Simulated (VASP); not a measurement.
Method: r2SCAN meta-GGA, VASP's PBE PAW potentials (set 64) (plane waves; VASP).

VASP ran on this input.

**KPOINTS**
```
Automatic mesh
0
Gamma
6 6 6
0 0 0
```

INCAR:
```
ALGO=Normal
EDIFF=1E-7
ENCUT=480
ISIF=2
ISMEAR=0
LASPH=.TRUE.
LCHARG=.FALSE.
LMIXTAU=.TRUE.
LREAL=.FALSE.
LWAVE=.FALSE.
METAGGA=R2SCAN
NELM=100
PREC=Accurate
SIGMA=0.05
SYSTEM=Mg2Si
```

File POSCAR:
```
Mg2Si
1
    0.0000000000     3.1799969314     3.1799969314
    3.1641760511     0.0000000000     3.1799969314
    3.1641760511     3.1799969314     0.0000000000
Mg Si
2 1
Direct
  0.2500000000   0.2500000000   0.2500000000
  0.7500000000   0.7500000000   0.7500000000
  1.0000000000   1.0000000000   1.0000000000
```

POTCAR, in this order: Mg Si (PBE.64 set). Program: vasp_std.

Output of the run:

OUTCAR:
```
 ion  position               nearest neighbor table
   1  0.250  0.250  0.250-   3 2.75   3 2.75   3 2.75   3 2.75   2 3.16   2 3.16   2 3.18   2 3.18
                             2 3.18   2 3.18
   2  0.750  0.750  0.750-   3 2.75   3 2.75   3 2.75   3 2.75   1 3.16   1 3.16   1 3.18   1 3.18
                             1 3.18   1 3.18
   3  0.000  0.000  0.000-   2 2.75   2 2.75   2 2.75   1 2.75   2 2.75   1 2.75   1 2.75   1 2.75
  LATTYP: Found a body centered tetragonal cell.
 ALAT       =     4.4971947887
 C/A-ratio  =     1.4071776740
 Subroutine PRICEL returns:
 Original cell was already a primitive cell.
 Subroutine GETGRP returns: Found 16 space group operations
The static configuration has the point symmetry D_4h.
The dynamic configuration has the point symmetry D_4h.
 Subroutine INISYM returns: Found 16 space group operations
 Subroutine IBZKPT returns following result:
 Found     30 irreducible k-points:

 Following reciprocal coordinates:
            Coordinates               Weight
  0.000000  0.000000  0.000000      1.000000
  0.166667  0.000000  0.000000      8.000000
  0.333333 -0.000000 -0.000000      8.000000
  0.500000  0.000000  0.000000      4.000000
  0.166667  0.166667  0.000000      4.000000
...
```

### OSZICAR
```
       N       E                     dE             d eps       ncg     rms          rms(c)
DAV:   1    -0.442021899780E+01   -0.44202E+01   -0.27872E+03   480   0.707E+02
DAV:   2    -0.183996962972E+02   -0.13979E+02   -0.13357E+02   672   0.649E+01
DAV:   3    -0.187345912809E+02   -0.33489E+00   -0.33489E+00   632   0.112E+01
DAV:   4    -0.187366298326E+02   -0.20386E-02   -0.20386E-02   736   0.945E-01
DAV:   5    -0.187366311748E+02   -0.13422E-05   -0.13422E-05   656   0.288E-02    0.419E+00
DAV:   6    -0.177282862068E+02    0.10083E+01   -0.11117E+00   576   0.566E+00    0.287E+00
DAV:   7    -0.176363010702E+02    0.91985E-01   -0.64170E-01   600   0.363E+00    0.130E+00
DAV:   8    -0.176383618721E+02   -0.20608E-02   -0.23279E-01   480   0.293E+00    0.604E-01
DAV:   9    -0.176658406933E+02   -0.27479E-01   -0.48380E-02   528   0.152E+00    0.155E-01
DAV:  10    -0.176670888996E+02   -0.12482E-02   -0.41406E-03   504   0.554E-01    0.593E-02
DAV:  11    -0.176664218083E+02    0.66709E-03   -0.18748E-04   704   0.157E-01    0.437E-02
DAV:  12    -0.176676198059E+02   -0.11980E-02   -0.77497E-04   480   0.264E-01    0.125E-02
DAV:  13    -0.176676386982E+02   -0.18892E-04   -0.97380E-05   576   0.737E-02    0.807E-03
DAV:  14    -0.176676359610E+02    0.27373E-05   -0.78164E-06   552   0.330E-02    0.419E-03
DAV:  15    -0.176676419460E+02   -0.59851E-05   -0.97102E-06   544   0.390E-02    0.240E-03
DAV:  16    -0.176676427097E+02   -0.76371E-06   -0.57082E-07   680   0.914E-03    0.179E-03
DAV:  17    -0.176676431729E+02   -0.46319E-06   -0.85133E-07   544   0.943E-03    0.694E-04
DAV:  18    -0.176676431110E+02    0.61877E-07   -0.34026E-07   512   0.539E-03
   1 F= -.17667643E+02 E0= -.17667643E+02  d E =-.670725E-11
```

**OUTCAR**
```
------------------------ aborting loop because EDIFF is reached ----------------------------------------
  FORCE on cell =-STRESS in cart. coord.  units (eV):
  Direction    XX          YY          ZZ          XY          YZ          ZX
  --------------------------------------------------------------------------------------
  Total       -0.1019982     -0.3085936     -0.3085936      0.0000000      0.0000000     -0.0000000
  in kB       -2.5536373     -7.7259786     -7.7259786      0.0000000      0.0000000     -0.0000000
  external PRESSURE =      -6.0018648 kB  Pullay stress =       0.0000000 kB
  volume of cell :       63.99
      direct lattice vectors                 reciprocal lattice vectors
     0.000000000  3.179996931  3.179996931    -0.158019020  0.157232856  0.157232856
     3.164176051  0.000000000  3.179996931     0.158019020 -0.157232856  0.157232856
     3.164176051  3.179996931  0.000000000     0.158019020  0.157232856 -0.157232856
 POSITION                                       TOTAL-FORCE (eV/Angst)
 -----------------------------------------------------------------------------------
      1.58209      1.59000      1.59000         0.000000      0.000000      0.000000
      4.74626      4.77000      4.77000        -0.000000     -0.000000     -0.000000
      0.00000      0.00000      0.00000         0.000000      0.000000     -0.000000
 -----------------------------------------------------------------------------------
    total drift:                                0.000000     -0.000000      0.000000
  FREE ENERGIE OF THE ION-ELECTRON SYSTEM (eV)
  ---------------------------------------------------
  free  energy   TOTEN  =       -17.6676431110 eV

  energy  without entropy=      -17.6676431110  energy(sigma->0) =      -17.66764311
```
(Selected blocks of OUTCAR.)

The compound is Mg2Si in the antifluorite structure. This cell was strained or had an atom moved on purpose.
